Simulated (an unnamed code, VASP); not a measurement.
This is a calculation of Nb2B for the unnamed code.

File input.yaml:

```yaml
crystal:
  lattice:
    - [4.4076, -0.088152, 0.0]
    - [-2.280142, 3.861176, 0.0]
    - [0.0, 0.0, 2.66855]
  atoms:
    - { symbol: Nb, position: [0.33333, 0.66667, 0.5] }
    - { symbol: Nb, position: [0.66667, 0.33333, 0.5] }
    - { symbol: B, position: [0.0, 0.0, 0.0] }
hamiltonian:
  xc: pbe
  pseudopotentials: { kind: paw }
kpoints:
  mp_grid: { grid: [7, 7, 10] }
scf:
  occupations: { method: fermi_dirac, width: 0.05 }
output:
  forces: true
  stress: true
  eigenvalues: true
relax:
  f_tol: 0.01
  max_steps: 40
```

Potentials or basis: unnamed-code PAW.

Run with:

```sh
$ dft run input.yaml --threads 2 --pin off --max-ram 5632MiB --backend cpu --events-out ev --progress --plain --runs-dir out
```

Translate it to VASP 6.6.1. Potentials there: VASP PAW PBE potentials, release 64 (Nb_sv, B).

As run (the cutoff follows the program's own potentials):

Contents of INCAR:

```
SYSTEM = Nb2B
  PREC = Accurate
  ENCUT = 520
  EDIFF = 1E-6
  ISMEAR = -1
  SIGMA = 0.05
  LREAL = .FALSE.
  LASPH = .TRUE.
  NELM = 80
  ALGO = Normal
  ISIF = 2
  LWAVE = .FALSE.
  LCHARG = .FALSE.
  GGA = PE
  IBRION = 2
  NSW = 40
  EDIFFG = -0.005
```

KPOINTS

```
regular mesh
0
G
  7 7 10
  0 0 0
```

Contents of POSCAR:

```
Nb2B
1.0
    4.4076000000     -0.0881520000      0.0000000000
   -2.2801420000      3.8611760000      0.0000000000
    0.0000000000      0.0000000000      2.6685500000
Nb B
2 1
Direct
    0.3333300000      0.6666700000      0.5000000000
    0.6666700000      0.3333300000      0.5000000000
    0.0000000000      0.0000000000      0.0000000000
```

Potentials or basis: VASP PAW PBE potentials, release 64 (Nb_sv, B).

Run with:

```sh
$ cat potpaw_PBE.64/Nb_sv/POTCAR potpaw_PBE.64/B/POTCAR > POTCAR
$ mpirun -np 1 vasp_std > vasp.out
```

Both were run:

|  | VASP | unnamed code | unnamed code less VASP |
| --- | --- | --- | --- |
| gap on the k mesh at the Fermi level, each at its own relaxed structure (eV) | none | none | - |
| energy change over the relaxation (meV/atom) | -9 | -9 | 0.0 |

A gap of «none» marks a metal or a gap that the smearing closes.

Run times:

- unnamed code: 24 s of wall time on 2 threads of an AMD EPYC 7R43 (Zen 3), started by `dft run input.yaml --threads 2 --pin off --max-ram 5632MiB --backend cpu --events-out ev --progress --plain --runs-dir out`.

Each time is that of a single run on a shared host, so it is rough. The unnamed code's time covers its whole relaxation, of 4 steps. The unnamed code was a development build.
